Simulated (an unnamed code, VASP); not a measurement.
# Cross-check of SiSe2 between VASP and the unnamed code

Aim: how closely do two programs agree when they are given the same cell, functional and k mesh? The cell is taken from a series of runs on this material, whose earlier steps may have relaxed, scaled, displaced or heated it; both programs get it as it stands.

Main program and level: unnamed code; plane waves, with VASP 6.6.1 beside it; PBE.

## (1) The structure

The cell holds 3 atoms: 1 Si and 2 Se. Its edges and angles: a = 3.402 Å, b = 3.402 Å, c = 30.460 Å, α = 90.0°, β = 90.0°, γ = 120.0°. Vacuum lies along c.

As a file:

```cif
data_structure
_symmetry_space_group_name_H-M 'P 1'
_symmetry_Int_Tables_number 1
_cell_length_a 3.4016
_cell_length_b 3.4016
_cell_length_c 30.4600
_cell_angle_alpha 90.000
_cell_angle_beta 90.000
_cell_angle_gamma 120.000
_cell_volume 305.22
loop_
_atom_site_label
_atom_site_type_symbol
_atom_site_fract_x
_atom_site_fract_y
_atom_site_fract_z
_atom_site_occupancy
Si1 Si 0.33333 0.66667 0.32830 1
Se2 Se 0.66667 0.33333 0.38077 1
Se3 Se 0.66667 0.33333 0.27583 1
```

## (2) the unnamed code: zone-centre phonons, PBE

The unnamed code runs on its PAW soft_1 files.

Second derivatives magnify differences that forces hide, and they need a tight electronic threshold.

The input, input.yaml:

```yaml
crystal:
  lattice:
    - [3.4015545656, 0.0, 0.0]
    - [-1.7007772828, 2.9458326661, 0.0]
    - [0.0, 0.0, 30.46]
  atoms:
    - { symbol: Si, position: [0.3333333333, 0.6666666667, 0.3282994091] }
    - { symbol: Se, position: [0.6666666667, 0.3333333333, 0.3807697509] }
    - { symbol: Se, position: [0.6666666667, 0.3333333333, 0.2758290673] }
  periodic: [true, true, false]
kpoints:
  mp_grid: { grid: [15, 15, 1] }
hamiltonian:
  xc: pbe
  pseudopotentials: { kind: paw, paw: { folder: soft_1 } }
scf:
  occupations: { method: methfessel_paxton, width: 0.2 }
output:
  eigenvalues: true
phonons:
  method: dfpt
```

The run is started by

```sh
> dft run input.yaml --threads 4 --pin off --max-ram 16384MiB --backend cpu --events-out ev --progress --plain --runs-dir out
```

Numbers of over 12 decimals in the logs are rounded to 6 here.

The program printed:

```text
Warning: crystal.symmetry: narrowed to the stabiliser of the run's FFT grids — unitary ops 12 → 6. A phonons.method: dfpt run fills in the rows of the dynamical matrix that it does not solve by its symmetry operations, which is exact only for operations that map its FFT grids onto themselves: filled in by any other, the frequencies could depend on the order in which like atoms are typed, or, by more than the grids' own error, on where the crystal sits among the grids' points. Excluded: 6 operations. The run can therefore solve more perturbations, solve them on more k-points, or both, and cost more. [rest of the remark cut]
Engine: dft, aarch64-unknown-linux-gnu
Pseudopotentials: kind: paw
Pseudopotential: Si, paw, valence charge 4, recommended cutoff 420 eV (normal), soft_1/Si.paw
Pseudopotential: Se, paw, valence charge 16, recommended cutoff 420 eV (normal), soft_1/Se.paw
Functional definition: PBE
  parameter kappa = 0.804
  parameter beta = 0.066725
  exchange = pbe_x(kappa = kappa, mu = beta*pi^2/3)
  correlation = pbe_c(beta = beta)
Crystal: 3 atoms, lattice volume = 305.222 Å³
Basis set: ecut = 420 eV, 5957 PW (Γ), exchange–correlation on 48×48×432 points (8 copies of the dense FFT grid, shifted against one another)
Bands: 22, of which v1, the nominal top of the filled ones, is band 18 counted from 1 (17 counted from 0)
Symmetry: 12 space group operations
k-points: 64 of 225 (irreducible under 2 space group operations, time reversal used)
Non-local potential: Si, projectors of the file, l = 0: 2, l = 1: 2, l = 2: 1
Non-local potential: Se, projectors of the file, l = 0: 2, l = 1: 2, l = 2: 3, l = 3: 1
PAW form: soft (Blöchl's): semilocal exchange-correlation on the pseudo side does not see the compensation charge
PAW one-centre angular grid: Si, 110 points (default); XC on 64 Gauss nodes
PAW one-centre angular grid: Se, 590 points (default); XC on 64 Gauss nodes
Initial density: superposition of atomic densities (neutral atoms: chi_scale 0, normalization atom)
Initial wavefunctions: pseudopotential atomic-orbital guess
Functional: x = pbe(κ = 0.804, μ = 0.219515), c = pbe(β = 0.066725)
iter 1 solved again at ethr=1.78e-3 eV; its pass at ethr=3.10e-3 eV (dr2=6.39e-1 eV) is discarded
SCF iter   1: F=—  HF=-11573.920425 eV  |F-HF|=—  |Δ(HF+E_count)|=         —  Δρ=1.41e-2  dr2=6.44e-1  ethr=1.78e-3  ⟨swp⟩=1.3  Hψ=11892  notcnv=0
preconditioner: auto → LDOS  [metal: Δε(μ)=0.118 eV  Ē_g=9.541 eV  σ=0.200 eV  W_gap=0.45  n_scr=18 (ndim 8)  ℏωp=8.5 eV  f_vac=0.762  D(μ)=1.29/eV (n_scr^D=8)  β→1.0]
SCF iter   2: F=—  HF=-11573.791634 eV  |F-HF|=—  |Δ(HF+E_count)|=   1.29e-1  S|Δr|=    0.00e0  Δρ=4.51e-3  dr2=1.23e-1  ethr=1.78e-3  ⟨swp⟩=3.5  Hψ=3103  notcnv=0
SCF iter   3: F=—  HF=-11573.766190 eV  |F-HF|=—  |Δ(HF+E_count)|=   2.54e-2  S|Δr|=    0.00e0  Δρ=1.67e-3  dr2=1.97e-2  ethr=3.42e-4  ⟨swp⟩=3.8  Hψ=3401  notcnv=0
SCF iter   4: F=—  HF=-11573.760880 eV  |F-HF|=—  |Δ(HF+E_count)|=   5.31e-3  S|Δr|=    0.00e0  Δρ=4.03e-4  dr2=9.96e-4  ethr=5.47e-5  ⟨swp⟩=3.0  Hψ=2332  notcnv=0
SCF iter   5: F=—  HF=-11573.760639 eV  |F-HF|=—  |Δ(HF+E_count)|=   2.41e-4  S|Δr|=    0.00e0  Δρ=8.03e-5  dr2=4.95e-5  ethr=2.77e-6  ⟨swp⟩=3.6  Hψ=3109  notcnv=0
SCF iter   6: F=—  HF=-11573.760637 eV  |F-HF|=—  |Δ(HF+E_count)|=   1.73e-6  S|Δr|=    0.00e0  Δρ=2.02e-5  dr2=1.79e-6  ethr=1.37e-7  ⟨swp⟩=4.0  Hψ=3273  notcnv=0
SCF iter   7: F=—  HF=-11573.760641 eV  |F-HF|=—  |Δ(HF+E_count)|=   3.75e-6  S|Δr|=    0.00e0  Δρ=3.48e-6  dr2=4.86e-8  ethr=4.98e-9  ⟨swp⟩=3.0  Hψ=3102  notcnv=0
SCF iter   8: F=—  HF=-11573.760641 eV  |F-HF|=—  |Δ(HF+E_count)|=   1.38e-7  S|Δr|=    0.00e0  Δρ=7.75e-7  dr2=1.85e-9  ethr=1.35e-10  ⟨swp⟩=3.1  Hψ=3096  notcnv=0
SCF iter   9: F=—  HF=-11573.760641 eV  |F-HF|=—  |Δ(HF+E_count)|=   2.10e-8  S|Δr|=    0.00e0  Δρ=1.80e-7  dr2=1.54e-10  ethr=5.14e-12  ⟨swp⟩=4.1  Hψ=3624  notcnv=0
SCF iter  10: F=-11573.760641 eV  HF=-11573.760641 eV  |F-HF|=1.93e-10  |Δ(HF+E_count)|=   1.14e-9  S|Δr|=    0.00e0  Δρ=2.90e-8  dr2=2.92e-12  ethr=1.00e-12  ⟨swp⟩=12.5  Hψ=11567  notcnv=0
SCF 1 converged in 10 iterations: F = -11573.760641 eV  dr2 = 2.92e-12
  greatest PAW one-centre occupation: 1.000 electrons in one spin orbital (limit 2), on the Se atom at site 1 (counted from 0), in its partial waves of l = 2
DFPT response loops at Γ: preconditioner auto → none (partly filled bands, converged f_vac=0.764); β = 0.50; Broyden in place of MSR1
SCF converged after 10 iterations
Stability not checked: this state was not tested for a lower state beside it, because cold or Methfessel-Paxton smearing, or corrected tetrahedra, fill the levels in a way that the test cannot read (fill_not_monotonic; see scf.lower_state_search)
Free energy (F): -11573.760641 eV
Harris-Foulkes:  -11573.760641 eV  (|F-HF|=1.93e-10)
Internal energy: -11573.756924 eV  (E = F + TS)
E sigma→0 (E₀):  -11573.759712 eV
Entropy (-TS):   -0.003718 eV (-1.239 meV/atom)
Fermi energy:    -5.147166 eV
Step filling:    the computed levels leave a gap of 0.0000 eV = 0.0 smearing widths at the electron count; against every level under it full and every level over it empty, smearing changes F+E_penalty+E_count by -1.745 meV and its σ→0 estimate by -0.816 meV
--- Per-component energies (eV) ---
  E_band       = -1237.235829
  E_kinetic    = 263.307891
  E_local      = -73231.379592  (includes V_loc(G=0)·N_el)
  E_nonlocal   = -687.463258
  E_hartree    = 36512.456600
  E_xc         = -226.758228
  E_vxc        = -228.715555  (∫ρ·V_xc dr)
  E_paw        = -4771.331755  (= ΣΔE_a)
  E_vpaw       = -377.897952  (= ΣTr[D̂ρ^β])
  E_aug_tail   = -0.000729  (compensation charges beyond the density's cutoff)
  E_ewald      = 30567.412148
  E_smearing   = -0.003718  (= −TS)
  E_closure    = -0.000000  (closes the sum)
  Σ components = -11573.760641   (vs F -11573.760641, Δ=0.00e0)
--- Band table (eV; the first three rows and the last of 64) ---
  k-point 0: bands = [... 14 lower, -6.0376, -6.0376, -4.6699, -4.6699, -3.8517, -1.5578, -1.5578, -0.9618]
  k-point 1: bands = [... 14 lower, -6.6752, -6.1735, -5.1116, -4.7529, -3.4581, -1.7193 (-1.7193°), -1.3889, -0.7239]
  k-point 2: bands = [... 14 lower, -7.7272, -6.5086, -6.0546, -4.9732, -3.1867, -1.9027, -0.9919, -0.3380]
  k-point 63: bands = [... 14 lower, -9.8948, -9.5916, -7.4898, -6.1406, -4.2647, -2.3019, -0.3730, 0.0697]
  ° read free of the cell's end (the report's vacuum.weakly_bound_levels)
--- Phonons (Γ-DFPT): 6 representative perturbations + reference, on 64 of 225 k-points (Σ response iterations 24) ---
  ASR residual: 2.153e-5 → 0.000e0 eV/Å²; symmetrization residual: 1.073e-5 eV/Å²
  The last average, over the group as it would stand without the narrowing to the FFT grids, took up to 6.623e-7 eV/Å² of the zone centre's force constants
  ASR residual per site (eV/Å²): 1.31e-5 2.15e-5 1.91e-5
  Γ frequencies (cm⁻¹): -99.41 -99.41 0.00 0.00 0.00 208.96 209.27 209.27 352.03
  non-analytic LO–TO correction: not included (Born effective charges unavailable; polar crystals: no LO–TO splitting at Γ)
```

Run time: 81 s. Hardware: 4 threads of Arm Neoverse V1, shared host; peak memory 1.7 GiB.

(Part 1 of 2 ends here.)

[Lines on the potential files, build, host, timing and source positions are cut from VASP's logs without a mark.]

[Logs are printed without paths, hosts, clocks, repeated set-up lines and the standing remarks that a program may print on its own settings, such as how far it seeks lower states.]

[Hosts, paths, dates, database ids (printed as entryN), source tags and the programs' standing remarks are cut or masked in the printed files.]

[VASP runs that did not converge can be left out without a line of their own.]
